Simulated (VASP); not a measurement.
# NbSiO4 (Amm2) in VASP: a series of runs

The runs below take NbSiO4 through equation of state, with PBE.

All numbers are computed with VASP 6.6.1; they aren't measurements. Logs are shortened: lines on timing, memory, paths and dates and some standing lists are left out, and cuts for length are marked.

## Step 1: The structure

Symmetry: Amm2, No. 38, orthorhombic system. The conventional cell has a = 6.040 Å, b = 5.729 Å, c = 8.252 Å, α = 90.00°, β = 90.00°, γ = 90.00°. Around Nb (site symmetry m) lie 6 O at 1.94 to 2.20 Å. Si (site symmetry mm2) has 4 O at 1.64 to 1.67 Å as nearest neighbours. Si (site symmetry mm2) has 4 O at 1.62 to 1.65 Å as nearest neighbours. O (site symmetry m) is surrounded by 1 Si at 1.64 Å. O (site symmetry m) has 1 Si at 1.67 Å as nearest neighbours. O (site symmetry m) has 1 Si at 1.62 Å as nearest neighbours. O (site symmetry m) is surrounded by 1 Si at 1.65 Å.

The cell was built by a generator and needn't be a form met in nature.

## Step 2: Equation of state, PBE, 11.90 Å³/atom

The input, INCAR:

```
SYSTEM = NbSiO4
PREC = Accurate ; ENCUT = 520
EDIFF = 1E-6 ; ISMEAR = 0
SIGMA = 0.03 ; LREAL = .FALSE.
LASPH = .TRUE. ; NELM = 100
ALGO = Normal ; ISIF = 4
LWAVE = .FALSE. ; LCHARG = .FALSE.
GGA = PE ; IBRION = 2
NSW = 30 ; EDIFFG = -0.02
KPAR = 4
```

The input, KPOINTS:

```
regular mesh
0
G
  4 6 6
  0 0 0
```

The input, POSCAR:

```
NbSiO4
1.0
    6.0397000000      0.0000000000      0.0000000000
    0.0000000000      2.8647100000      4.1262300000
    0.0000000000     -2.8647100000      4.1262300000
Nb Si O
2 2 8
Direct
    0.7676180000      0.9896660000      0.9896660000
    0.2323820000      0.9896660000      0.9896660000
    0.5000000000      0.6354150000      0.6354150000
    0.0000000000      0.3401470000      0.3401470000
    0.2851950000      0.7574930000      0.7574930000
    0.7148050000      0.7574930000      0.7574930000
    0.5000000000      0.2802040000      0.7683610000
    0.5000000000      0.7683610000      0.2802040000
    0.2176420000      0.2258780000      0.2258780000
    0.7823580000      0.2258780000      0.2258780000
    0.0000000000      0.2285360000      0.6915150000
    0.0000000000      0.6915150000      0.2285360000
```

Potentials or basis: VASP PAW PBE potentials, release 64 (Nb_sv, Si, O).

Command:

```bash
$ cat potpaw_PBE.64/Nb_sv/POTCAR potpaw_PBE.64/Si/POTCAR potpaw_PBE.64/O/POTCAR > POTCAR
$ mpirun -np 4 vasp_std > vasp.out
```

OUTCAR:

```text
SYSTEM = NbSiO4
   PREC = Accurate
   ENCUT = 520
   EDIFF = 1E-6
   ISMEAR = 0
   LREAL = .FALSE.
   LASPH = .TRUE.
   NELM = 100
   ISIF = 4
   GGA = PE
   IBRION = 2
   NSW = 30
   EDIFFG = -0.02

 ion  position               nearest neighbor table
   1  0.768  0.990  0.990-   6 1.94  10 1.95  11 2.10  12 2.10   8 2.20   7 2.20   2 2.81
   2  0.232  0.990  0.990-   5 1.94   9 1.95  11 2.10  12 2.10   8 2.20   7 2.20   1 2.81
   3  0.500  0.635  0.635-   5 1.64   6 1.64   7 1.67   8 1.67
   4  0.000  0.340  0.340-   9 1.62  10 1.62  11 1.65  12 1.65
   5  0.285  0.757  0.757-   3 1.64   2 1.94
   6  0.715  0.757  0.757-   3 1.64   1 1.94
   7  0.500  0.280  0.768-   3 1.67   2 2.20   1 2.20
   8  0.500  0.768  0.280-   3 1.67   2 2.20   1 2.20
   9  0.218  0.226  0.226-   4 1.62   2 1.95
  10  0.782  0.226  0.226-   4 1.62   1 1.95
  11  0.000  0.229  0.692-   4 1.65   2 2.10   1 2.10
  12  0.000  0.692  0.229-   4 1.65   2 2.10   1 2.10

  LATTYP: Found a base centered orthorhombic cell.
 ALAT       =     5.7294200000
 B/A-ratio  =     1.4403656915
 C/A-ratio  =     1.0541555690

  Lattice vectors:

 A1 = (   0.0000000000,   2.8647100000,  -4.1262300000)
 A2 = (   0.0000000000,   2.8647100000,   4.1262300000)
 A3 = (   6.0397000000,   0.0000000000,   0.0000000000)

Analysis of symmetry for initial positions (statically):
=====================================================================
 Subroutine PRICEL returns:
 Original cell was already a primitive cell.

 Routine SETGRP: Setting up the symmetry group for a
 base centered orthorhombic supercell.

 Subroutine GETGRP returns: Found  4 space group operations
 (whereof  4 operations were pure point group operations)
 out of a pool of  8 trial point group operations.

The static configuration has the point symmetry C_2v.

Analysis of symmetry for dynamics (positions and initial velocities):
=====================================================================
 Subroutine PRICEL returns:
 Original cell was already a primitive cell.

 Routine SETGRP: Setting up the symmetry group for a
 base centered orthorhombic supercell.

 Subroutine GETGRP returns: Found  4 space group operations
 (whereof  4 operations were pure point group operations)
 out of a pool of  8 trial point group operations.

The dynamic configuration has the point symmetry C_2v.

 Subroutine INISYM returns: Found  4 space group operations
 (whereof  4 operations are pure point group operations),
 and found     1 'primitive' translations

----------------------------------------------------------------------------------------

                                     Primitive cell

  volume of cell :     142.7840

  direct lattice vectors                    reciprocal lattice vectors
     6.039700000  0.000000000  0.000000000     0.165571138  0.000000000  0.000000000
     0.000000000  2.864710000  4.126230000     0.000000000  0.174537737  0.121175989
     0.000000000 -2.864710000  4.126230000     0.000000000 -0.174537737  0.121175989

  length of vectors
     6.039700000  5.023180008  5.023180008     0.165571138  0.212478333  0.212478333

  position of ions in fractional coordinates (direct lattice)
     0.767618000  0.989666000  0.989666000
     0.232382000  0.989666000  0.989666000
     0.500000000  0.635415000  0.635415000
     0.000000000  0.340147000  0.340147000
     0.285195000  0.757493000  0.757493000
     0.714805000  0.757493000  0.757493000
     0.500000000  0.280204000  0.768361000
     0.500000000  0.768361000  0.280204000
     0.217642000  0.225878000  0.225878000
     0.782358000  0.225878000  0.225878000
     0.000000000  0.228536000  0.691515000
     0.000000000  0.691515000  0.228536000

  ion indices of the primitive-cell ions
   primitive index   ion index
                 1           1
                 2           2
                 3           3
                 4           4
                 5           5
                 6           6
                 7           7
                 8           8
                 9           9
                10          10
                11          11
                12          12

----------------------------------------------------------------------------------------

 KPOINTS: regular mesh

Automatic generation of k-mesh.
 Grid dimensions read from file:
 generate k-points for:    4    6    6

 Generating k-lattice:

  Cartesian coordinates                     Fractional coordinates (reciprocal lattice)
     0.041392784  0.000000000  0.000000000     0.250000000  0.000000000  0.000000000
     0.000000000  0.029089623  0.020195998     0.000000000  0.166666667  0.000000000
     0.000000000 -0.029089623  0.020195998     0.000000000  0.000000000  0.166666667

  Length of vectors
     0.041392784  0.035413055  0.035413055

  Shift w.r.t. Gamma in fractional coordinates (k-lattice)
     0.000000000  0.000000000  0.000000000

 Subroutine IBZKPT returns following result:
 ===========================================

 Found     39 irreducible k-points:

 Following reciprocal coordinates:
            Coordinates               Weight
  0.000000  0.000000  0.000000      1.000000
  0.250000  0.000000  0.000000      2.000000
  0.500000  0.000000  0.000000      1.000000
  0.000000  0.166667  0.000000      4.000000
  0.250000  0.166667  0.000000      8.000000
  0.500000  0.166667  0.000000      4.000000
[... 16 lines left out ...]
  0.250000 -0.333333  0.166667      8.000000
  0.500000 -0.333333  0.166667      4.000000
 [... further k-points ...]
   k-points           NKPTS =     39   k-points in BZ     NKDIM =     39   number of bands    NBANDS=     49
   number of dos      NEDOS =    301   number of ions     NIONS =     12
   total plane-waves  NPLWV =  76800
   dimension x,y,z NGX =    48 NGY =   40 NGZ =   40
   dimension x,y,z NGXF=    96 NGYF=   80 NGZF=   80
   ions per type =               2   2   8
   NGX,Y,Z   is equivalent  to a cutoff of  13.21, 13.24, 13.24 a.u.
   NGXF,Y,Z  is equivalent  to a cutoff of  26.42, 26.48, 26.48 a.u.
 SYSTEM =  NbSiO4
   PREC   = accura    normal or accurate (medium, high low for compatibility)
   ISTART =      0    job   : 0-new  1-cont  2-samecut
   ICHARG =      2    charge: 1-file 2-atom 10-const
   ISPIN  =      1    spin polarized calculation?
   LNONCOLLINEAR =      F non collinear calculations
   LSORBIT =      F    spin-orbit coupling
   LASPH  =      T    aspherical Exc in radial PAW
   ENCUT  =  520.0 eV  38.22 Ry    6.18 a.u.  11.23  9.34  9.34*2*pi/ulx,y,z
   NELM   =    100;   NELMIN=  2; NELMDL= -5     # of ELM steps
   EDIFF  = 0.1E-05   stopping-criterion for ELM
   LREAL  =      F    real-space projection
   EDIFFG = -.2E-01   stopping-criterion for IOM
   NSW    =     30    number of steps for IOM
   IBRION =      2    ionic relax: 0-MD 1-quasi-New 2-CG
   NFREE  =      1    steps in history (QN), initial steepest desc. (CG)
   ISIF   =      4    stress and relaxation
   ISYM   =      2    0-nonsym 1-usesym 2-fastsym
   POTIM  = 0.5000    time-step for ionic-motion
   TEBEG  =    0.0;   TEEND  =   0.0 temperature during run
   PSTRESS=    0.0 pullay stress
   NELECT =      82.0000    total number of electrons
   NUPDOWN=      -1.0000    fix difference up-down
   EMIN   =  10.00;   EMAX   =-10.00  energy-range for DOS
   EFERMI =   0.00;   METHOD = LEGACY
   ISMEAR =     0;   SIGMA  =   0.03  broadening in eV -4-tet -1-fermi 0-gaus
   EFERMI_NEDOS =   21; number of points for ismear=-14 and -15
   IALGO  =     38    algorithm
   IMIX   =      4    mixing-type and parameters
     AMIX     =   0.40;   BMIX     =  1.00
     AMIX_MAG =   1.60;   BMIX_MAG =  1.00
  volume/ion in A,a.u.               =      11.90        80.30
  Fermi-wavevector in a.u.,A,eV,Ry     =   1.360775  2.571492 25.194022  1.851708
  Thomas-Fermi vector in A             =   2.487408
   LORBIT       =      0    0 simple, 1 ext, 2 COOP (PROOUT), +10 PAW based schemes
   GGA     = PE    functional components
   LHFCALC =     F    Hartree Fock is set to
   AEXX    =    0.0000 exact exchange contribution
   IVDW    =     0    specifies the selected vdW correction
   LEPSILON=     F    determine dielectric tensor
   LRPA    =     F    only Hartree local field effects (RPA)
 conjugate gradient relaxation of ions
 non-spin polarized calculation
 Gauss-broadening in eV      SIGMA  =   0.03
  energy-cutoff  :      520.00
  volume of cell :      142.78
 maximum number of plane-waves:      3878
 NGX is ok and might be reduce to    48
   NGX = 23   NGY = 19   NGZ = 19

--------------------------------------- Ionic step        1  -------------------------------------------

 number of electron      81.9999998 magnetization

 Free energy of the ion-electron system (eV)
  ---------------------------------------------------
  ext. energy  EPLUGINS =         0.00000000
  ---------------------------------------------------
  free energy    TOTEN  =      -101.94743295 eV

  energy without entropy =     -101.94743295  energy(sigma->0) =     -101.94743295

------------------------ aborting loop because EDIFF is reached ----------------------------------------

  FORCE on cell =-STRESS in cart. coord.  units (eV):
  Direction    XX          YY          ZZ          XY          YZ          ZX
  --------------------------------------------------------------------------------------
  -------------------------------------------------------------------------------------
  Total        0.0451097      0.0021030     -0.0181455      0.0000000      0.0000000      0.0000000
  in kB        0.5061756      0.0235974     -0.2036109      0.0000000      0.0000000      0.0000000
  external PRESSURE =       0.1087207 kB  Pullay stress =       0.0000000 kB
[... 77 lines left out ...]
  energy  without entropy=     -101.9475093764  energy(sigma->0) =     -101.94750938

--------------------------------------- Ionic step        3  -------------------------------------------

 number of electron      81.9999998 magnetization

 Free energy of the ion-electron system (eV)
  ---------------------------------------------------
  ext. energy  EPLUGINS =         0.00000000
  ---------------------------------------------------
  free energy    TOTEN  =      -101.94752012 eV

  energy without entropy =     -101.94752012  energy(sigma->0) =     -101.94752012

 E-fermi :   6.3578     XC(G=0): -10.4925

 val. band max:        6.0528910413   @ k =   0.5000  -0.3333   0.1667
 cond. band min:       6.5431123322   @ k =   0.0000   0.5000   0.5000
 fundamental gap:      0.4902212909
 Fermi energy:         6.3577746993

 k-point     1 :       0.0000    0.0000    0.0000
  band No.  band energies     occupation
      1     -50.4434      2.00000
      2     -50.3630      2.00000
      3     -26.9240      2.00000
      4     -26.8068      2.00000
      5     -26.7592      2.00000
      6     -26.4798      2.00000
[... 1237 lines left out ...]
     48       9.1904      0.00000
     49      11.4006      0.00000

 [... further k-points ...]

------------------------ aborting loop because EDIFF is reached ----------------------------------------

  FORCE on cell =-STRESS in cart. coord.  units (eV):
  Direction    XX          YY          ZZ          XY          YZ          ZX
  --------------------------------------------------------------------------------------
  -------------------------------------------------------------------------------------
  Total        0.0582908     -0.0079582     -0.0219768      0.0000000      0.0000000      0.0000000
  in kB        0.6540803     -0.0892984     -0.2466012      0.0000000      0.0000000      0.0000000
  external PRESSURE =       0.1060603 kB  Pullay stress =       0.0000000 kB
[... 27 lines left out ...]
  FREE ENERGIE OF THE ION-ELECTRON SYSTEM (eV)
  ---------------------------------------------------
  free  energy   TOTEN  =      -101.9475201205 eV

  energy  without entropy=     -101.9475201205  energy(sigma->0) =     -101.94752012

 reached required accuracy - stopping structural energy minimisation
```

It took 2 min on 4 MPI ranks of Intel Xeon Platinum 8488C (Sapphire Rapids), shared host; peak memory 0.41 GiB.

Results:

- Free energy: -101.9475 eV
- Pressure: 0.0 GPa
- Largest force: 0.015 eV/Å
- Band gap on the k mesh: 0.49 eV, indirect (least direct gap 1.05 eV)

## Step 3: Equation of state, PBE, 11.54 Å³/atom (volume scaled by 0.97)

INCAR is that of step 2.

KPOINTS is that of step 2.

POSCAR: that of step 2 with these lines changed.

```diff
@@ -2,5 +2,5 @@
 1.0
-    6.0397000000      0.0000000000      0.0000000000
-    0.0000000000      2.8647100000      4.1262300000
-    0.0000000000     -2.8647100000      4.1262300000
+    5.9786887580      0.0000000000      0.0000000000
+    0.0000000000      2.8357715568      4.0845480593
+    0.0000000000     -2.8357715568      4.0845480593
 Nb Si O
```

Potentials or basis: VASP PAW PBE potentials, release 64 (Nb_sv, Si, O).

Command:

```bash
$ cat potpaw_PBE.64/Nb_sv/POTCAR potpaw_PBE.64/Si/POTCAR potpaw_PBE.64/O/POTCAR > POTCAR
$ mpirun -np 4 vasp_std > vasp.out
```

Run time: 9.4 min. Hardware: 4 MPI ranks of Intel Xeon Platinum 8488C (Sapphire Rapids), shared host; peak memory 0.4 GiB.

It converged, with:

* Free energy: -101.8944 eV
* Pressure: 3.6 GPa
* Largest force: 0.013 eV/Å
* Band gap on the k mesh: 0.40 eV, indirect (least direct gap 1.01 eV)

## Step 4: Equation of state, PBE, 12.26 Å³/atom (volume scaled by 1.03)

INCAR is that of step 3.

KPOINTS is that of step 3.

POSCAR: that of step 3 with these lines changed.

```diff
@@ -2,5 +2,5 @@
 1.0
-    5.9786887580      0.0000000000      0.0000000000
-    0.0000000000      2.8357715568      4.0845480593
-    0.0000000000     -2.8357715568      4.0845480593
+    6.0995028992      0.0000000000      0.0000000000
+    0.0000000000      2.8930753101      4.1670864195
+    0.0000000000     -2.8930753101      4.1670864195
 Nb Si O
```

Command:

```bash
$ cat potpaw_PBE.64/Nb_sv/POTCAR potpaw_PBE.64/Si/POTCAR potpaw_PBE.64/O/POTCAR > POTCAR
$ mpirun -np 4 vasp_std > vasp.out
```

Run time: 9.2 min. Hardware: 4 MPI ranks of Intel Xeon Platinum 8488C (Sapphire Rapids), shared host; peak memory 0.41 GiB.

It converged, with:

* Free energy: -101.9115 eV
* Pressure: -3.1 GPa
* Largest force: 0.011 eV/Å
* Band gap on the k mesh: 0.57 eV, indirect (least direct gap 1.08 eV)

## Step 5: Equation of state, PBE, 11.18 Å³/atom (volume scaled by 0.94)

INCAR is that of step 4.

KPOINTS is that of step 4.

POSCAR: that of step 4 with these lines changed.

```diff
@@ -2,5 +2,5 @@
 1.0
-    6.0995028992      0.0000000000      0.0000000000
-    0.0000000000      2.8930753101      4.1670864195
-    0.0000000000     -2.8930753101      4.1670864195
+    5.9164062208      0.0000000000      0.0000000000
+    0.0000000000      2.8062301215      4.0419975894
+    0.0000000000     -2.8062301215      4.0419975894
 Nb Si O
```

Command:

```bash
$ cat potpaw_PBE.64/Nb_sv/POTCAR potpaw_PBE.64/Si/POTCAR potpaw_PBE.64/O/POTCAR > POTCAR
$ mpirun -np 4 vasp_std > vasp.out
```

Wall time 15 min (4 MPI ranks of Intel Xeon Platinum 8488C (Sapphire Rapids), shared host); peak memory 0.4 GiB.

Results (log left out):

| Property | Result |
| --- | --- |
| Free energy | -101.7399 eV |
| Pressure | 7.6 GPa |
| Largest force | 0.011 eV/Å |
| Band gap on the k mesh | 0.31 eV, indirect (least direct gap 0.98 eV) |

## Step 6: Equation of state, PBE, 12.61 Å³/atom (volume scaled by 1.06)

INCAR is that of step 5.

KPOINTS is that of step 5.

POSCAR: that of step 5 with these lines changed.

```diff
@@ -2,5 +2,5 @@
 1.0
-    5.9164062208      0.0000000000      0.0000000000
-    0.0000000000      2.8062301215      4.0419975894
-    0.0000000000     -2.8062301215      4.0419975894
+    6.1581555636      0.0000000000      0.0000000000
+    0.0000000000      2.9208950485      4.2071570163
+    0.0000000000     -2.9208950485      4.2071570163
 Nb Si O
```

Potentials or basis: VASP PAW PBE potentials, release 64 (Nb_sv, Si, O).

Command:

```bash
$ cat potpaw_PBE.64/Nb_sv/POTCAR potpaw_PBE.64/Si/POTCAR potpaw_PBE.64/O/POTCAR > POTCAR
$ mpirun -np 4 vasp_std > vasp.out
```

It took 15 min on 4 MPI ranks of Intel Xeon Platinum 8488C (Sapphire Rapids), shared host; peak memory 0.42 GiB.

Results (log left out):

```
Free energy            : -101.7965 eV
Pressure               : -5.9 GPa
Largest force          : 0.012 eV/Å
Band gap on the k mesh : 0.64 eV, indirect (least direct gap 1.09 eV)
```

## Step 7: Equation of state, PBE, 10.83 Å³/atom (volume scaled by 0.91)

INCAR is that of step 6.

KPOINTS is that of step 6.

POSCAR: that of step 6 with these lines changed.

```diff
@@ -2,5 +2,5 @@
 1.0
-    6.1581555636      0.0000000000      0.0000000000
-    0.0000000000      2.9208950485      4.2071570163
-    0.0000000000     -2.9208950485      4.2071570163
+    5.8527840188      0.0000000000      0.0000000000
+    0.0000000000      2.7760532653      3.9985318810
+    0.0000000000     -2.7760532653      3.9985318810
 Nb Si O
```

Command:

```bash
$ cat potpaw_PBE.64/Nb_sv/POTCAR potpaw_PBE.64/Si/POTCAR potpaw_PBE.64/O/POTCAR > POTCAR
$ mpirun -np 4 vasp_std > vasp.out
```

Wall time 16 min (4 MPI ranks of Intel Xeon Platinum 8488C (Sapphire Rapids), shared host); peak memory 0.36 GiB.

It converged, with:

| Property | Result |
| --- | --- |
| Free energy | -101.4698 eV |
| Pressure | 12.2 GPa |
| Largest force | 0.017 eV/Å |
| Band gap on the k mesh | 0.21 eV, indirect (least direct gap 0.93 eV) |

## Step 8: Equation of state, PBE, 12.97 Å³/atom (volume scaled by 1.09)

INCAR is that of step 7.

KPOINTS is that of step 7.

POSCAR: that of step 7 with these lines changed.

```diff
@@ -2,5 +2,5 @@
 1.0
-    5.8527840188      0.0000000000      0.0000000000
-    0.0000000000      2.7760532653      3.9985318810
-    0.0000000000     -2.7760532653      3.9985318810
+    6.2157117554      0.0000000000      0.0000000000
+    0.0000000000      2.9481947154      4.2464785198
+    0.0000000000     -2.9481947154      4.2464785198
 Nb Si O
```

Command:

```bash
$ cat potpaw_PBE.64/Nb_sv/POTCAR potpaw_PBE.64/Si/POTCAR potpaw_PBE.64/O/POTCAR > POTCAR
$ mpirun -np 4 vasp_std > vasp.out
```

It took 16 min on 4 MPI ranks of Intel Xeon Platinum 8488C (Sapphire Rapids), shared host; peak memory 0.43 GiB.

The run converged. Its results:

```
Free energy            : -101.6124 eV
Pressure               : -8.3 GPa
Largest force          : 0.018 eV/Å
Band gap on the k mesh : 0.70 eV, indirect (least direct gap 1.11 eV)
```
